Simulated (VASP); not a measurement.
OSZICAR of a VASP run on Al32O47:

OSZICAR:
```
...
RMM:  12    -0.589366114226E+03   -0.19750E-02   -0.54336E-02   924   0.347E-01    0.102E+00
RMM:  13    -0.589364039083E+03    0.20751E-02   -0.19128E-02   922   0.260E-01    0.519E-01
RMM:  14    -0.589366321934E+03   -0.22829E-02   -0.41651E-03   922   0.132E-01    0.487E-01
RMM:  15    -0.589364580482E+03    0.17415E-02   -0.34603E-03   925   0.965E-02    0.238E-01
RMM:  16    -0.589364280315E+03    0.30017E-03   -0.50888E-04   920   0.450E-02    0.509E-02
RMM:  17    -0.589364301513E+03   -0.21198E-04   -0.13132E-04   830   0.186E-02    0.726E-02
RMM:  18    -0.589364262789E+03    0.38725E-04   -0.14933E-04   859   0.199E-02    0.576E-02
RMM:  19    -0.589364251895E+03    0.10894E-04   -0.46986E-05   716   0.125E-02    0.208E-02
RMM:  20    -0.589364250413E+03    0.14824E-05   -0.11715E-05   549   0.582E-03
   1 F= -.58936425E+03 E0= -.58933191E+03  d E =-.589364E+03  mag=     3.0000
       N       E                     dE             d eps       ncg     rms          rms(c)
DAV:   1    -0.589575440966E+03   -0.21119E+00   -0.19471E+02   960   0.343E+01    0.270E+00
RMM:   2    -0.590000643136E+03   -0.42520E+00   -0.50777E+00   920   0.513E+00    0.135E+00
RMM:   3    -0.589983705439E+03    0.16938E-01   -0.37792E-01   921   0.151E+00    0.868E-01
RMM:   4    -0.589966611645E+03    0.17094E-01   -0.11291E-01   921   0.701E-01    0.358E-01
RMM:   5    -0.589967846350E+03   -0.12347E-02   -0.15181E-02   929   0.274E-01    0.177E-01
RMM:   6    -0.589968167197E+03   -0.32085E-03   -0.37510E-03   942   0.117E-01    0.116E-01
RMM:   7    -0.589968268954E+03   -0.10176E-03   -0.72167E-04   932   0.547E-02    0.654E-02
RMM:   8    -0.589968294848E+03   -0.25894E-04   -0.19706E-04   925   0.298E-02    0.368E-02
RMM:   9    -0.589968306012E+03   -0.11164E-04   -0.68181E-05   811   0.171E-02    0.178E-02
RMM:  10    -0.589968307850E+03   -0.18381E-05   -0.15342E-05   559   0.782E-03
   2 F= -.58996831E+03 E0= -.58995443E+03  d E =-.604057E+00  mag=     3.0000
       N       E                     dE             d eps       ncg     rms          rms(c)
DAV:   1    -0.589971006056E+03   -0.27000E-02   -0.11684E+00  1048   0.267E+00    0.189E-01
RMM:   2    -0.589972939886E+03   -0.19338E-02   -0.27082E-02   921   0.374E-01    0.979E-02
RMM:   3    -0.589972785724E+03    0.15416E-03   -0.19106E-03   921   0.105E-01    0.630E-02
RMM:   4    -0.589972684963E+03    0.10076E-03   -0.70974E-04   921   0.524E-02    0.213E-02
RMM:   5    -0.589972690162E+03   -0.51989E-05   -0.82960E-05   847   0.193E-02
   3 F= -.58997269E+03 E0= -.58995829E+03  d E =-.608440E+00  mag=     3.0000
       N       E                     dE             d eps       ncg     rms          rms(c)
DAV:   1    -0.590021728468E+03   -0.49044E-01   -0.49420E+01   976   0.175E+01    0.113E+00
RMM:   2    -0.590098877103E+03   -0.77149E-01   -0.10579E+00   920   0.238E+00    0.573E-01
RMM:   3    -0.590094123467E+03    0.47536E-02   -0.74792E-02   921   0.673E-01    0.389E-01
RMM:   4    -0.590090414155E+03    0.37093E-02   -0.25963E-02   921   0.325E-01    0.145E-01
RMM:   5    -0.590090572094E+03   -0.15794E-03   -0.29880E-03   926   0.120E-01    0.844E-02
RMM:   6    -0.590090618745E+03   -0.46651E-04   -0.83333E-04   933   0.559E-02    0.532E-02
RMM:   7    -0.590090643837E+03   -0.25092E-04   -0.19023E-04   941   0.264E-02    0.325E-02
RMM:   8    -0.590090648213E+03   -0.43757E-05   -0.43260E-05   675   0.138E-02
   4 F= -.59009065E+03 E0= -.59007661E+03  d E =-.117958E+00  mag=     3.0000
       N       E                     dE             d eps       ncg     rms          rms(c)
DAV:   1    -0.590092855870E+03   -0.22120E-02   -0.10744E+00  1008   0.258E+00    0.165E-01
RMM:   2    -0.590094466862E+03   -0.16110E-02   -0.22237E-02   920   0.346E-01    0.847E-02
RMM:   3    -0.590094356837E+03    0.11003E-03   -0.15596E-03   921   0.971E-02    0.569E-02
RMM:   4    -0.590094276863E+03    0.79973E-04   -0.54506E-04   921   0.467E-02    0.203E-02
RMM:   5    -0.590094280245E+03   -0.33818E-05   -0.64053E-05   815   0.174E-02
   5 F= -.59009428E+03 E0= -.59008024E+03  d E =-.121590E+00  mag=     3.0000
       N       E                     dE             d eps       ncg     rms          rms(c)
DAV:   1    -0.590106166193E+03   -0.11889E-01   -0.16711E+01   944   0.101E+01    0.732E-01
RMM:   2    -0.590137210963E+03   -0.31045E-01   -0.39703E-01   921   0.143E+00    0.375E-01
RMM:   3    -0.590135332340E+03    0.18786E-02   -0.26925E-02   921   0.399E-01    0.235E-01
RMM:   4    -0.590133820971E+03    0.15114E-02   -0.83056E-03   921   0.186E-01    0.977E-02
RMM:   5    -0.590133843759E+03   -0.22788E-04   -0.12741E-03   924   0.757E-02    0.543E-02
RMM:   6    -0.590133855373E+03   -0.11614E-04   -0.32799E-04   933   0.350E-02    0.321E-02
RMM:   7    -0.590133863794E+03   -0.84210E-05   -0.76541E-05   778   0.167E-02
   6 F= -.59013386E+03 E0= -.59011963E+03  d E =-.395835E-01  mag=     3.0000
       N       E                     dE             d eps       ncg     rms          rms(c)
DAV:   1    -0.590134517758E+03   -0.66238E-03   -0.37724E-01  1048   0.151E+00    0.112E-01
RMM:   2    -0.590135214738E+03   -0.69698E-03   -0.90195E-03   921   0.215E-01    0.565E-02
RMM:   3    -0.590135170073E+03    0.44665E-04   -0.59693E-04   921   0.594E-02    0.355E-02
RMM:   4    -0.590135133867E+03    0.36206E-04   -0.19404E-04   901   0.283E-02    0.140E-02
RMM:   5    -0.590135134735E+03   -0.86765E-06   -0.27085E-05   596   0.111E-02
   7 F= -.59013513E+03 E0= -.59012092E+03  d E =-.408545E-01  mag=     3.0000
       N       E                     dE             d eps       ncg     rms          rms(c)
DAV:   1    -0.590141762621E+03   -0.66288E-02   -0.35438E+00   944   0.469E+00    0.312E-01
RMM:   2    -0.590148284670E+03   -0.65220E-02   -0.75652E-02   921   0.643E-01    0.147E-01
RMM:   3    -0.590148220181E+03    0.64488E-04   -0.49874E-03   921   0.177E-01    0.959E-02
RMM:   4    -0.590148026773E+03    0.19341E-03   -0.12117E-03   921   0.752E-02    0.445E-02
RMM:   5    -0.590148025054E+03    0.17190E-05   -0.20357E-04   923   0.318E-02    0.218E-02
RMM:   6    -0.590148027923E+03   -0.28693E-05   -0.57459E-05   716   0.151E-02
   8 F= -.59014803E+03 E0= -.59013430E+03  d E =-.128932E-01  mag=     3.0000
       N       E                     dE             d eps       ncg     rms          rms(c)
DAV:   1    -0.590148208066E+03   -0.18301E-03   -0.43179E-01  1024   0.164E+00    0.108E-01
RMM:   2    -0.590149012127E+03   -0.80406E-03   -0.92641E-03   921   0.225E-01    0.524E-02
RMM:   3    -0.590149004788E+03    0.73387E-05   -0.61573E-04   921   0.622E-02    0.346E-02
RMM:   4    -0.590148981881E+03    0.22907E-04   -0.15129E-04   919   0.265E-02    0.167E-02
RMM:   5    -0.590148982121E+03   -0.23991E-06   -0.26483E-05   592   0.114E-02
   9 F= -.59014898E+03 E0= -.59013543E+03  d E =-.138474E-01  mag=     3.0000
       N       E                     dE             d eps       ncg     rms          rms(c)
DAV:   1    -0.590151222506E+03   -0.22406E-02   -0.16358E+00   932   0.319E+00    0.200E-01
RMM:   2    -0.590154125240E+03   -0.29027E-02   -0.33477E-02   920   0.427E-01    0.962E-02
RMM:   3    -0.590154129018E+03   -0.37782E-05   -0.22845E-03   921   0.118E-01    0.651E-02
RMM:   4    -0.590154045712E+03    0.83306E-04   -0.64216E-04   921   0.543E-02    0.232E-02
RMM:   5    -0.590154049775E+03   -0.40632E-05   -0.85300E-05   870   0.200E-02
  10 F= -.59015405E+03 E0= -.59014059E+03  d E =-.506765E-02  mag=     3.0000
       N       E                     dE             d eps       ncg     rms          rms(c)
DAV:   1    -0.590154062770E+03   -0.17058E-04   -0.16267E-01  1024   0.100E+00    0.622E-02
RMM:   2    -0.590154359883E+03   -0.29711E-03   -0.33750E-03   920   0.136E-01    0.317E-02
RMM:   3    -0.590154361858E+03   -0.19752E-05   -0.23432E-04   921   0.377E-02    0.221E-02
RMM:   4    -0.590154354157E+03    0.77007E-05   -0.69437E-05   835   0.180E-02
  11 F= -.59015435E+03 E0= -.59014092E+03  d E =-.537204E-02  mag=     3.0000
       N       E                     dE             d eps       ncg     rms          rms(c)
DAV:   1    -0.590154785105E+03   -0.42325E-03   -0.89839E-01   928   0.236E+00    0.150E-01
RMM:   2    -0.590156433590E+03   -0.16485E-02   -0.18801E-02   920   0.321E-01    0.692E-02
RMM:   3    -0.590156426381E+03    0.72095E-05   -0.12701E-03   921   0.889E-02    0.458E-02
RMM:   4    -0.590156380056E+03    0.46325E-04   -0.35165E-04   921   0.402E-02    0.145E-02
RMM:   5    -0.590156384182E+03   -0.41262E-05   -0.45876E-05   680   0.148E-02
  12 F= -.59015638E+03 E0= -.59014303E+03  d E =-.203002E-02  mag=     3.0000
       N       E                     dE             d eps       ncg     rms          rms(c)
DAV:   1    -0.590156380673E+03   -0.61689E-06   -0.25878E-02  1072   0.400E-01    0.253E-02
RMM:   2    -0.590156430355E+03   -0.49683E-04   -0.55420E-04   920   0.551E-02    0.128E-02
RMM:   3    -0.590156430797E+03   -0.44154E-06   -0.39452E-05   680   0.155E-02    0.888E-03
RMM:   4    -0.590156429731E+03    0.10657E-05   -0.98853E-06   542   0.688E-03
  13 F= -.59015643E+03 E0= -.59014309E+03  d E =-.207557E-02  mag=     3.0000
       N       E                     dE             d eps       ncg     rms          rms(c)
DAV:   1    -0.590156572178E+03   -0.14138E-03   -0.29783E-01   920   0.136E+00    0.899E-02
RMM:   2    -0.590157118277E+03   -0.54610E-03   -0.64344E-03   920   0.187E-01    0.429E-02
RMM:   3    -0.590157109852E+03    0.84246E-05   -0.44651E-04   921   0.523E-02    0.276E-02
RMM:   4    -0.590157092836E+03    0.17016E-04   -0.12436E-04   899   0.234E-02    0.110E-02
RMM:   5    -0.590157093707E+03   -0.87115E-06   -0.18411E-05   557   0.926E-03
  14 F= -.59015709E+03 E0= -.59014372E+03  d E =-.663976E-03  mag=     3.0000
```

Which electronic solver shows in the log?

Both blocked Davidson (DAV) and RMM-DIIS (RMM) show: after each ionic move one Davidson step comes first, and RMM-DIIS then converges the electrons. The INCAR had ALGO = Fast.

How was spin treated?

Collinear spin (ISPIN = 2): the summary line carries one mag value, 3.00 μB in the cell.

Can the final energy be trusted as converged?

The calculation finished and met its thresholds. It stopped with EDIFF = 1E-5, NELM = 100, NSW = 60 and EDIFFG = -0.03 after 14 ionic steps (PBE GGA, plane waves, VASP's PBE PAW potentials (set 64)).  The cell is charged, with a uniform compensating background. The supercell is sampled at Γ alone, which is coarse: total energies, pressure and levels can be off, energies of defects by several tenths of an eV.

The cell is a supercell with a defect, built from Al2O3 (corundum): vac_O, charge +1. The total moment is imposed (NUPDOWN = 3). This is a high-spin state: in its ground state, an oxygen vacancy of charge +1 in Al2O3 has one unpaired electron.
